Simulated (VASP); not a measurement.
All values below come from PBEsol GGA, VASP's PBE PAW potentials (set 64) (plane waves; VASP).

VASP input:

### POSCAR
```
Lu
1
    3.4926390000     0.0000000000     0.0000000000
   -1.7463200000     3.0247140000     0.0000000000
    0.0000000000     0.0000000000    11.2375900000
Lu
4
Direct
  0.0178090000   0.0044100000  -0.0018400000
  0.0087730000   0.0056080000   0.4995350000
  0.3205490000   0.6664260000   0.2508660000
  0.6528690000   0.3235560000   0.7514390000
```

INCAR:
```
SYSTEM  =  Lu
PREC  =  Accurate; ENCUT  =  300; LREAL  =  .False.
LASPH  =  .True.
EDIFF  =  1E-8; NELM  =  100; ALGO  =  Normal
LMAXMIX  =  6
ISMEAR  =  -1; SIGMA  =  0.1
GGA  =  PS
IBRION  =  8; NSW  =  1; ISIF  =  2
LWAVE  =  .False.; LCHARG  =  .False.
LEPSILON  =  .False.
```

KPOINTS:
```
Automatic mesh
0
Gamma
5 5 2
0 0 0
```

POTCAR, in this order: Lu_3 (PBE.64 set). Program: vasp_std.

Output

File OSZICAR:
```
...
RMM:   1    -0.319542825564E+00   -0.31954E+00   -0.18223E+02  1145   0.695E+02
RMM:   2    -0.118250973976E+00    0.20129E+00   -0.25733E-01  3377   0.301E+00    0.340E-01
RMM:   3    -0.118297445934E+00   -0.46472E-04   -0.72761E-03  2523   0.912E-01    0.304E-01
RMM:   4    -0.117718875003E+00    0.57857E-03   -0.20918E-03  2406   0.393E-01    0.760E-02
RMM:   5    -0.117772611355E+00   -0.53736E-04   -0.67327E-04  2840   0.167E-01    0.451E-02
RMM:   6    -0.117771998261E+00    0.61309E-06   -0.16169E-04  2845   0.534E-02    0.314E-02
RMM:   7    -0.117743450200E+00    0.28548E-04   -0.58926E-05  2289   0.565E-02    0.153E-02
RMM:   8    -0.117721600036E+00    0.21850E-04   -0.35579E-05  3041   0.249E-02    0.309E-03
RMM:   9    -0.117725086724E+00   -0.34867E-05   -0.17858E-05  2705   0.132E-02    0.326E-03
RMM:  10    -0.117725594345E+00   -0.50762E-06   -0.12824E-05  2818   0.550E-03    0.275E-03
RMM:  11    -0.117725903370E+00   -0.30903E-06   -0.57728E-06  2537   0.514E-03    0.891E-04
RMM:  12    -0.117725812687E+00    0.90683E-07   -0.40404E-06  2508   0.387E-03    0.338E-04
RMM:  13    -0.117726202781E+00   -0.39009E-06    0.10125E-07  3068   0.197E-03    0.215E-04
RMM:  14    -0.117726889508E+00   -0.68673E-06   -0.18484E-06  2647   0.143E-03    0.225E-04
RMM:  15    -0.117727113095E+00   -0.22359E-06   -0.10227E-06  2655   0.121E-03    0.125E-04
RMM:  16    -0.117727248088E+00   -0.13499E-06   -0.15137E-06  2750   0.102E-03    0.105E-04
RMM:  17    -0.117727299423E+00   -0.51335E-07   -0.72050E-07  2856   0.869E-04    0.806E-05
RMM:  18    -0.117727423720E+00   -0.12430E-06   -0.47015E-07  2845   0.793E-04    0.633E-05
RMM:  19    -0.117727449062E+00   -0.25342E-07   -0.78046E-07  3371   0.665E-04    0.993E-05
RMM:  20    -0.117727433713E+00    0.15348E-07   -0.80290E-07  2664   0.659E-04    0.174E-04
RMM:  21    -0.117727524689E+00   -0.90976E-07   -0.43680E-07  2699   0.635E-04    0.150E-04
RMM:  22    -0.117727560948E+00   -0.36259E-07   -0.45645E-07  2891   0.562E-04    0.168E-04
RMM:  23    -0.117727607108E+00   -0.46160E-07   -0.67285E-07  2885   0.532E-04    0.172E-04
 Linear response progress:
  Degree of freedom:  10/ 12
       N       E                     dE             d eps       ncg     rms          rms(c)
RMM:   1    -0.292556370782E+00   -0.29256E+00   -0.17996E+02  1148   0.671E+02
RMM:   2    -0.886488733255E-01    0.20391E+00   -0.21922E-01  3368   0.281E+00    0.912E-02
RMM:   3    -0.891010182973E-01   -0.45214E-03   -0.78744E-03  3367   0.349E-01    0.383E-02
RMM:   4    -0.891322697759E-01   -0.31251E-04   -0.12880E-03  3293   0.105E-01    0.340E-02
RMM:   5    -0.891336759286E-01   -0.14062E-05   -0.32646E-04  2800   0.482E-02    0.243E-02
RMM:   6    -0.890666808625E-01    0.66995E-04   -0.12939E-04  2769   0.478E-02    0.508E-03
RMM:   7    -0.890588130402E-01    0.78678E-05   -0.70502E-05  3253   0.135E-02    0.366E-03
RMM:   8    -0.890579468205E-01    0.86622E-06   -0.43533E-05  2722   0.910E-03    0.268E-03
RMM:   9    -0.890554182904E-01    0.25285E-05   -0.18183E-05  2799   0.703E-03    0.173E-03
RMM:  10    -0.890544741801E-01    0.94411E-06   -0.15252E-05  2803   0.368E-03    0.116E-03
RMM:  11    -0.890545407799E-01   -0.66600E-07   -0.65629E-06  2684   0.334E-03    0.686E-04
RMM:  12    -0.890543924571E-01    0.14832E-06   -0.54547E-06  2754   0.228E-03    0.538E-04
RMM:  13    -0.890545636264E-01   -0.17117E-06   -0.26570E-06  2843   0.157E-03    0.785E-04
RMM:  14    -0.890549986181E-01   -0.43499E-06   -0.99959E-07  2661   0.152E-03    0.124E-03
RMM:  15    -0.890553312360E-01   -0.33262E-06   -0.45974E-07  3061   0.105E-03    0.121E-03
RMM:  16    -0.890554496193E-01   -0.11838E-06   -0.39193E-08  3184   0.847E-04    0.140E-03
RMM:  17    -0.890553896840E-01    0.59935E-07   -0.24994E-07  2777   0.769E-04    0.133E-03
 Linear response progress:
  Degree of freedom:  11/ 12
       N       E                     dE             d eps       ncg     rms          rms(c)
RMM:   1    -0.292892543140E+00   -0.29289E+00   -0.17983E+02  1147   0.670E+02
RMM:   2    -0.888746022509E-01    0.20402E+00   -0.22101E-01  3387   0.281E+00    0.888E-02
RMM:   3    -0.893019480398E-01   -0.42735E-03   -0.82176E-03  3382   0.350E-01    0.358E-02
RMM:   4    -0.893043330332E-01   -0.23850E-05   -0.13513E-03  3311   0.107E-01    0.297E-02
RMM:   5    -0.893047117170E-01   -0.37868E-06   -0.33833E-04  2819   0.488E-02    0.246E-02
RMM:   6    -0.892521864394E-01    0.52525E-04   -0.12678E-04  2726   0.478E-02    0.787E-03
RMM:   7    -0.892322439394E-01    0.19942E-04   -0.54263E-05  3213   0.150E-02    0.372E-03
RMM:   8    -0.892307020515E-01    0.15419E-05   -0.37928E-05  2722   0.939E-03    0.208E-03
RMM:   9    -0.892266711872E-01    0.40309E-05   -0.16558E-05  2789   0.903E-03    0.107E-03
RMM:  10    -0.892262761869E-01    0.39500E-06   -0.13734E-05  2821   0.421E-03    0.794E-04
RMM:  11    -0.892260186535E-01    0.25753E-06   -0.56880E-06  2821   0.298E-03    0.572E-04
RMM:  12    -0.892258064794E-01    0.21217E-06   -0.52855E-06  2634   0.289E-03    0.380E-04
RMM:  13    -0.892265885772E-01   -0.78210E-06   -0.23701E-06  2696   0.194E-03    0.326E-04
RMM:  14    -0.892263258390E-01    0.26274E-06   -0.20487E-06  2880   0.140E-03    0.160E-04
RMM:  15    -0.892268163920E-01   -0.49055E-06   -0.62500E-07  2690   0.124E-03    0.420E-04
RMM:  16    -0.892270993460E-01   -0.28295E-06    0.17119E-07  3252   0.911E-04    0.804E-04
RMM:  17    -0.892268867380E-01    0.21261E-06   -0.68722E-10  2819   0.843E-04    0.611E-04
RMM:  18    -0.892271366130E-01   -0.24988E-06   -0.29690E-07  2788   0.748E-04    0.917E-04
RMM:  19    -0.892272101612E-01   -0.73548E-07    0.63147E-07  2780   0.668E-04    0.109E-03
RMM:  20    -0.892269218510E-01    0.28831E-06    0.12156E-07  2776   0.678E-04    0.793E-04
RMM:  21    -0.892269019653E-01    0.19886E-07    0.87723E-08  3328   0.544E-04    0.809E-04
RMM:  22    -0.892269225596E-01   -0.20594E-07   -0.60927E-08  3056   0.495E-04    0.852E-04
RMM:  23    -0.892269282419E-01   -0.56823E-08    0.37428E-07  3069   0.467E-04    0.880E-04
 Linear response progress:
  Degree of freedom:  12/ 12
       N       E                     dE             d eps       ncg     rms          rms(c)
RMM:   1    -0.323228920528E+00   -0.32323E+00   -0.18261E+02  1146   0.689E+02
RMM:   2    -0.117943727315E+00    0.20529E+00   -0.25806E-01  3369   0.302E+00    0.345E-01
RMM:   3    -0.118014242989E+00   -0.70516E-04   -0.81868E-03  2540   0.925E-01    0.310E-01
RMM:   4    -0.117384196222E+00    0.63005E-03   -0.22297E-03  2422   0.400E-01    0.776E-02
RMM:   5    -0.117443916561E+00   -0.59720E-04   -0.69514E-04  2858   0.173E-01    0.449E-02
RMM:   6    -0.117444189486E+00   -0.27292E-06   -0.17217E-04  2803   0.552E-02    0.306E-02
RMM:   7    -0.117418188191E+00    0.26001E-04   -0.61573E-05  2330   0.547E-02    0.166E-02
RMM:   8    -0.117395255637E+00    0.22933E-04   -0.26513E-05  2933   0.282E-02    0.355E-03
RMM:   9    -0.117398121202E+00   -0.28656E-05   -0.16217E-05  2763   0.136E-02    0.286E-03
RMM:  10    -0.117399307326E+00   -0.11861E-05   -0.15071E-05  2870   0.534E-03    0.290E-03
RMM:  11    -0.117399853740E+00   -0.54641E-06   -0.10649E-05  2560   0.450E-03    0.136E-03
RMM:  12    -0.117400221933E+00   -0.36819E-06   -0.73677E-06  2793   0.332E-03    0.671E-04
RMM:  13    -0.117399968699E+00    0.25323E-06   -0.41551E-06  2872   0.195E-03    0.593E-04
RMM:  14    -0.117400162617E+00   -0.19392E-06   -0.22570E-06  2808   0.133E-03    0.346E-04
RMM:  15    -0.117400357389E+00   -0.19477E-06   -0.43633E-06  2927   0.102E-03    0.364E-04
RMM:  16    -0.117400314819E+00    0.42569E-07   -0.26039E-06  2689   0.922E-04    0.426E-04
RMM:  17    -0.117400532414E+00   -0.21759E-06   -0.24703E-06  2754   0.810E-04    0.397E-04
 Linear response finished
```

**OUTCAR**
```
------------------------ aborting loop because EDIFF is reached ----------------------------------------

   1 f  =    3.091982 THz    19.427493 2PiTHz  103.137405 cm-1    12.787403 meV
             X         Y         Z           dx          dy          dz
      0.054499  0.013339 11.216913    -0.001644    0.008481   -0.511471
      0.020848  0.016963  5.613570     0.000701   -0.007971   -0.490345
     -0.044231  2.015748  2.819129     0.009577   -0.000800    0.472341
      1.715203  0.978664  8.444363    -0.008314    0.000307    0.523978

   2 f  =    2.270551 THz    14.266291 2PiTHz   75.737419 cm-1     9.390239 meV
             X         Y         Z           dx          dy          dz
      0.054499  0.013339 11.216913    -0.062474   -0.015767    0.132509
      0.020848  0.016963  5.613570     0.019400    0.013580   -0.171966
     -0.044231  2.015748  2.819129     0.006185   -0.007102    0.707104
      1.715203  0.978664  8.444363     0.036802    0.009111   -0.668307

   3 f  =    2.039827 THz    12.816613 2PiTHz   68.041315 cm-1     8.436044 meV
             X         Y         Z           dx          dy          dz
      0.054499  0.013339 11.216913     0.032988   -0.076486    0.671864
      0.020848  0.016963  5.613570     0.023476   -0.078293   -0.680239
     -0.044231  2.015748  2.819129    -0.106711    0.051702   -0.146238
      1.715203  0.978664  8.444363     0.050127    0.102917    0.153961

   4 f  =    1.917925 THz    12.050676 2PiTHz   63.975080 cm-1     7.931895 meV
             X         Y         Z           dx          dy          dz
      0.054499  0.013339 11.216913    -0.477875    0.129297    0.056881
      0.020848  0.016963  5.613570    -0.476682    0.138962   -0.055024
     -0.044231  2.015748  2.819129     0.448989   -0.178775   -0.043889
      1.715203  0.978664  8.444363     0.506944   -0.088623    0.042370

   5 f  =    1.904882 THz    11.968728 2PiTHz   63.540029 cm-1     7.877956 meV
             X         Y         Z           dx          dy          dz
      0.054499  0.013339 11.216913     0.145059    0.479943    0.098937
      0.020848  0.016963  5.613570     0.130853    0.470371   -0.099574
     -0.044231  2.015748  2.819129    -0.099626   -0.470303   -0.010166
      1.715203  0.978664  8.444363    -0.176367   -0.477600    0.010808

   6 f  =    1.314810 THz     8.261193 2PiTHz   43.857332 cm-1     5.437614 meV
             X         Y         Z           dx          dy          dz
      0.054499  0.013339 11.216913    -0.248381    0.083098   -0.057688
      0.020848  0.016963  5.613570     0.268379   -0.030597    0.050130
     -0.044231  2.015748  2.819129    -0.602298    0.244589   -0.007880
      1.715203  0.978664  8.444363     0.582469   -0.300726    0.015556

   7 f  =    1.309954 THz     8.230683 2PiTHz   43.695357 cm-1     5.417531 meV
             X         Y         Z           dx          dy          dz
      0.054499  0.013339 11.216913     0.157793    0.277279    0.051249
      0.020848  0.016963  5.613570    -0.228853   -0.293158   -0.045610
     -0.044231  2.015748  2.819129     0.237519    0.586752    0.013515
      1.715203  0.978664  8.444363    -0.167993   -0.570741   -0.018764

   8 f  =    1.226363 THz     7.705464 2PiTHz   40.907055 cm-1     5.071826 meV
             X         Y         Z           dx          dy          dz
      0.054499  0.013339 11.216913    -0.544511    0.373903    0.026219
      0.020848  0.016963  5.613570     0.537041   -0.389937   -0.013185
     -0.044231  2.015748  2.819129     0.233819   -0.081840   -0.030375
      1.715203  0.978664  8.444363    -0.224243    0.097322    0.018212

   9 f  =    1.187800 THz     7.463165 2PiTHz   39.620732 cm-1     4.912342 meV
             X         Y         Z           dx          dy          dz
      0.054499  0.013339 11.216913     0.334140    0.522894   -0.030314
      0.020848  0.016963  5.613570    -0.303594   -0.514845    0.034317
     -0.044231  2.015748  2.819129    -0.230913   -0.287028    0.028774
      1.715203  0.978664  8.444363     0.201473    0.278366   -0.031440

  10 f/i=    0.002244 THz     0.014100 2PiTHz    0.074853 cm-1     0.009281 meV
             X         Y         Z           dx          dy          dz
      0.054499  0.013339 11.216913     0.500463    0.004862    0.019296
      0.020848  0.016963  5.613570     0.499352    0.005843    0.019175
     -0.044231  2.015748  2.819129     0.499381    0.006237    0.019277
      1.715203  0.978664  8.444363     0.499206    0.004821    0.019115

  11 f/i=    0.003462 THz     0.021755 2PiTHz    0.115492 cm-1     0.014319 meV
             X         Y         Z           dx          dy          dz
      0.054499  0.013339 11.216913     0.006028   -0.499723   -0.002204
      0.020848  0.016963  5.613570     0.004924   -0.499030   -0.002566
     -0.044231  2.015748  2.819129     0.006733   -0.500899   -0.002465
      1.715203  0.978664  8.444363     0.004462   -0.500198   -0.002344

  12 f/i=    0.008627 THz     0.054208 2PiTHz    0.287782 cm-1     0.035680 meV
             X         Y         Z           dx          dy          dz
      0.054499  0.013339 11.216913    -0.019156   -0.003184    0.498473
      0.020848  0.016963  5.613570    -0.019088   -0.002111    0.497998
     -0.044231  2.015748  2.819129    -0.019215   -0.002499    0.501109
      1.715203  0.978664  8.444363    -0.019296   -0.002629    0.500911

 ELASTIC MODULI CONTR FROM IONIC RELAXATION (kBar)
 Direction    XX          YY          ZZ          XY          YZ          ZX
 --------------------------------------------------------------------------------
 XX         -33.1821     32.6254      0.1290    -10.4383     -0.0193     -0.1040
 YY          32.6254    -32.8970      0.8098      9.4005     -0.3171     -0.0726
 ZZ           0.1290      0.8098     -6.3673      1.3043      2.5819      3.6714
 XY         -10.4383      9.4005      1.3043    -45.0112     -0.2705     -0.4104
 YZ          -0.0193     -0.3171      2.5819     -0.2705     -3.3136     -1.9343
 ZX          -0.1040     -0.0726      3.6714     -0.4104     -1.9343     -4.5221
 --------------------------------------------------------------------------------
```
(Selected blocks of OUTCAR.)

The structure was generated: Lu was put into a double-hcp stacking, whereas lutetium's known phase is hcp. The cell was not relaxed at this level, and atoms are displaced from their ideal sites, with forces of up to 0.17 eV/Å left on them, so the frequencies are not those of an equilibrium structure. The k-mesh is coarse (spacing up to 0.42 per Å, 2π included), so the numbers may not be converged in it. The run is one of a series of settings (EDIFF = 1E-8, IBRION = 8, LEPSILON = .FALSE., NSW = 1, KPOINTS 5×5×2 Γ-centred mesh against the base run), some of them coarse on purpose. VASP warned that the highest band is occupied, so more bands are needed.
